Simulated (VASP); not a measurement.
Output of a VASP run:

**OSZICAR**
```
...
   3 F= -.23337529E+02 E0= -.23337529E+02  d E =-.575086E-01
       N       E                     dE             d eps       ncg     rms          rms(c)
DAV:   1    -0.233907768108E+02   -0.53248E-01   -0.22429E+00   840   0.103E+01    0.177E+00
DAV:   2    -0.233569314408E+02    0.33845E-01   -0.12089E-01  1085   0.235E+00    0.792E-01
DAV:   3    -0.233508452863E+02    0.60862E-02   -0.14824E-02  1077   0.682E-01    0.360E-01
DAV:   4    -0.233495074133E+02    0.13379E-02   -0.22842E-03  1101   0.291E-01    0.211E-01
DAV:   5    -0.233490705985E+02    0.43681E-03   -0.11298E-03  1036   0.193E-01    0.850E-02
DAV:   6    -0.233491417951E+02   -0.71197E-04   -0.10765E-04  1023   0.710E-02    0.421E-02
DAV:   7    -0.233491780784E+02   -0.36283E-04   -0.40392E-05   959   0.368E-02    0.184E-02
DAV:   8    -0.233491868040E+02   -0.87256E-05   -0.82735E-06  1064   0.187E-02    0.818E-03
DAV:   9    -0.233491894526E+02   -0.26486E-05   -0.33404E-06  1078   0.127E-02    0.447E-03
DAV:  10    -0.233491894826E+02   -0.30042E-07   -0.11434E-07   897   0.229E-03
   4 F= -.23349189E+02 E0= -.23349189E+02  d E =-.116603E-01
       N       E                     dE             d eps       ncg     rms          rms(c)
DAV:   1    -0.233839526330E+02   -0.34763E-01   -0.16879E+00   840   0.890E+00    0.152E+00
DAV:   2    -0.233581583951E+02    0.25794E-01   -0.91970E-02  1078   0.205E+00    0.681E-01
DAV:   3    -0.233536168857E+02    0.45415E-02   -0.10795E-02  1106   0.590E-01    0.310E-01
DAV:   4    -0.233525702642E+02    0.10466E-02   -0.17099E-03  1115   0.253E-01    0.181E-01
DAV:   5    -0.233522272399E+02    0.34302E-03   -0.86658E-04  1057   0.169E-01    0.726E-02
DAV:   6    -0.233522835988E+02   -0.56359E-04   -0.82779E-05   995   0.624E-02    0.356E-02
DAV:   7    -0.233523130554E+02   -0.29457E-04   -0.32027E-05   994   0.326E-02    0.164E-02
DAV:   8    -0.233523200415E+02   -0.69860E-05   -0.64940E-06  1057   0.165E-02    0.778E-03
DAV:   9    -0.233523220883E+02   -0.20469E-05   -0.24272E-06  1071   0.109E-02    0.400E-03
DAV:  10    -0.233523221189E+02   -0.30548E-07   -0.85525E-08   917   0.200E-03
   5 F= -.23352322E+02 E0= -.23352322E+02  d E =-.147929E-01
       N       E                     dE             d eps       ncg     rms          rms(c)
DAV:   1    -0.233523823944E+02   -0.60306E-04   -0.30719E-03   840   0.380E-01    0.643E-02
DAV:   2    -0.233523358376E+02    0.46557E-04   -0.16312E-04  1092   0.874E-02    0.284E-02
DAV:   3    -0.233523273178E+02    0.85199E-05   -0.20516E-05  1128   0.254E-02    0.129E-02
DAV:   4    -0.233523254232E+02    0.18946E-05   -0.29970E-06  1107   0.106E-02    0.770E-03
DAV:   5    -0.233523247676E+02    0.65567E-06   -0.15344E-06  1050   0.710E-03    0.305E-03
DAV:   6    -0.233523248860E+02   -0.11842E-06   -0.12942E-07   703   0.262E-03    0.135E-03
DAV:   7    -0.233523249603E+02   -0.74303E-07   -0.63722E-08   574   0.167E-03
   6 F= -.23352325E+02 E0= -.23352325E+02  d E =-.147957E-01
       N       E                     dE             d eps       ncg     rms          rms(c)
DAV:   1    -0.233523363791E+02   -0.11493E-04   -0.23688E-03   840   0.266E-01    0.659E-02
DAV:   2    -0.233523398092E+02   -0.34301E-05   -0.11359E-04   882   0.688E-02    0.372E-02
DAV:   3    -0.233523389492E+02    0.86004E-06   -0.49190E-06  1155   0.147E-02    0.130E-02
DAV:   4    -0.233523389233E+02    0.25863E-07   -0.94530E-07  1043   0.557E-03
   7 F= -.23352339E+02 E0= -.23352339E+02  d E =-.139631E-04
```

OUTCAR:
```
------------------------ aborting loop because EDIFF is reached ----------------------------------------
  FORCE on cell =-STRESS in cart. coord.  units (eV):
  Direction    XX          YY          ZZ          XY          YZ          ZX
  --------------------------------------------------------------------------------------
  Total        0.0425250      0.0425250      0.0507444     -0.0000000      0.0000000      0.0000000
  in kB        0.8698508      0.8698507      1.0379783     -0.0000000      0.0000000      0.0000000
  external PRESSURE =       0.9258933 kB  Pullay stress =       0.0000000 kB
  volume of cell :       78.33
      direct lattice vectors                 reciprocal lattice vectors
     1.797763833 -3.113818146  0.000000000     0.278123294 -0.160574567  0.000000000
     1.797763833  3.113818146 -0.000000000     0.278123294  0.160574567 -0.000000000
    -0.000000000  0.000000000  6.996073571     0.000000000  0.000000000  0.142937319
  FREE ENERGIE OF THE ION-ELECTRON SYSTEM (eV)
  ---------------------------------------------------
  free  energy   TOTEN  =       -23.3523389233 eV

  energy  without entropy=      -23.3523389233  energy(sigma->0) =      -23.35233892

 reached required accuracy - stopping structural energy minimisation
```
(Selected blocks of OUTCAR.)

POSCAR:
```
HfS2
1
    1.8349670867    -3.1782560102     0.0000000000
    1.8349670867     3.1782560102     0.0000000000
    0.0000000000     0.0000000000     6.7152640868
Hf S
1 2
Direct
  1.0000000000   0.0000000000   0.0000000000
  0.3333330000   0.6666670000   0.2184276478
  0.6666670000   0.3333330000   0.7815723522
```

Problem. Write an INCAR and KPOINTS that could have produced this output.

Solution. One answer among several that fit: the input of the run itself, AM05 GGA, plane waves, VASP's PBE PAW potentials (set 64).

INCAR:
```
SYSTEM = HfS2
PREC = Accurate
ENCUT = 520
EDIFF = 1E-7
NELM = 100
ALGO = Normal
LREAL = .FALSE.
LASPH = .TRUE.
ISMEAR = 0
SIGMA = 0.05
GGA = AM
LMAXMIX = 6
LWAVE = .FALSE.
LCHARG = .FALSE.
ISIF = 4
IBRION = 2
NSW = 30
EDIFFG = -0.01
```

File KPOINTS:
```
Regular mesh
0
gamma
 7 7 4
0 0 0
```

POTCAR, in this order: Hf_pv S (PBE.64 set). Program: vasp_std.

Without a dispersion term in the relaxation, distances and binding between the weakly bound layers, chains or molecules are unreliable, and so is what depends on them.

The compound is HfS2 in the 1T layered structure. This cell is one point of a volume scan, at 1.06 of the reference volume. Symmetry was kept, so distortions that lower it aren't found.
